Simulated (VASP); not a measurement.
Method: PBE GGA, VASP's PBE PAW potentials (set 64) (plane waves; VASP).

A VASP calculation is set up with these files.

**KPOINTS**
```
Automatic
0
G
 9 9 9
```

File POSCAR:
```
InP
1.0
  0.0000000000   2.6540065368   2.6540065368
  2.6540065368   0.0000000000   2.6540065368
  2.6540065368   2.6540065368   0.0000000000
In P
1 1
direct
  0.0000000000   0.0000000000   0.0000000000
  0.2500000000   0.2500000000   0.2500000000
```

**INCAR**
```
! general
SYSTEM  = InP
PREC    = Accurate
ENCUT   = 500
LREAL   = .False.
LASPH   = .True.

! electronic loop
EDIFF   = 1E-6
NELM    = 100
ALGO    = Normal
LMAXMIX = 4

! smearing
ISMEAR  = 0
SIGMA   = 0.05

! functional
GGA     = PE

! ions
IBRION  = 2
NSW     = 40
ISIF    = 3
EDIFFG  = -0.02
PSTRESS = 450

! output
LWAVE   = .False.
LCHARG  = .False.
```

POTCAR, in this order: In_d P (PBE.64 set). Program: vasp_std.

The run wrote:

OSZICAR:
```
       N       E                     dE             d eps       ncg     rms          rms(c)
DAV:   1     0.118245054425E+03    0.11825E+03   -0.87270E+03   910   0.169E+03
DAV:   2     0.449600817686E+00   -0.11780E+03   -0.11453E+03   955   0.353E+02
DAV:   3    -0.724133559624E+01   -0.76909E+01   -0.74958E+01  1205   0.916E+01
DAV:   4    -0.743416985053E+01   -0.19283E+00   -0.19269E+00  1074   0.150E+01
DAV:   5    -0.744267275232E+01   -0.85029E-02   -0.85025E-02  1350   0.284E+00    0.938E+00
DAV:   6    -0.688878223634E+01    0.55389E+00   -0.83008E-01  1296   0.222E+01    0.527E+00
DAV:   7    -0.681221197819E+01    0.76570E-01   -0.41577E-01  1197   0.760E+00    0.176E+00
DAV:   8    -0.680985807966E+01    0.23539E-02   -0.41396E-02  1238   0.351E+00    0.844E-01
DAV:   9    -0.681006103670E+01   -0.20296E-03   -0.30375E-03  1344   0.129E+00    0.387E-01
DAV:  10    -0.681010837013E+01   -0.47333E-04   -0.22602E-04  1114   0.141E-01    0.215E-01
DAV:  11    -0.681015794913E+01   -0.49579E-04   -0.17898E-04   970   0.186E-01    0.181E-01
DAV:  12    -0.681015710206E+01    0.84707E-06   -0.17007E-05  1057   0.464E-02    0.592E-02
DAV:  13    -0.681015676568E+01    0.33639E-06   -0.33664E-06  1132   0.149E-02
   1 F= 0.36910181E+01 E0= 0.36910181E+01  d E =0.369102E+01
```

File OUTCAR:
```
------------------------ aborting loop because EDIFF is reached ----------------------------------------
  FORCE on cell =-STRESS in cart. coord.  units (eV):
  Direction    XX          YY          ZZ          XY          YZ          ZX
  --------------------------------------------------------------------------------------
  Total       10.5247032     10.5247032     10.5247032      0.0000000      0.0000000      0.0000000
  in kB      451.0082415    451.0082415    451.0082415      0.0000000      0.0000000      0.0000000
  external PRESSURE =       1.0082415 kB  Pullay stress =     450.0000000 kB
  volume of cell :       37.39
      direct lattice vectors                 reciprocal lattice vectors
     0.000000000  2.654006537  2.654006537    -0.188394412  0.188394412  0.188394412
     2.654006537  0.000000000  2.654006537     0.188394412 -0.188394412  0.188394412
     2.654006537  2.654006537  0.000000000     0.188394412  0.188394412 -0.188394412
  FREE ENERGIE OF THE ION-ELECTRON SYSTEM (eV)
  ---------------------------------------------------
  free  energy   TOTEN  =        -6.8101567657 eV

  energy  without entropy=       -6.8101567657  energy(sigma->0) =       -6.81015677
  enthalpy is  TOTEN    =         3.6910181292 eV   P V=       10.5011748949

 reached required accuracy - stopping structural energy minimisation
```
(Selected blocks of OUTCAR.)

The compound is InP, held in the zinc blende structure, which is hypothetical at this pressure: real InP turns to a denser rock salt phase well below it. It was relaxed first under an external pressure of 45 GPa.
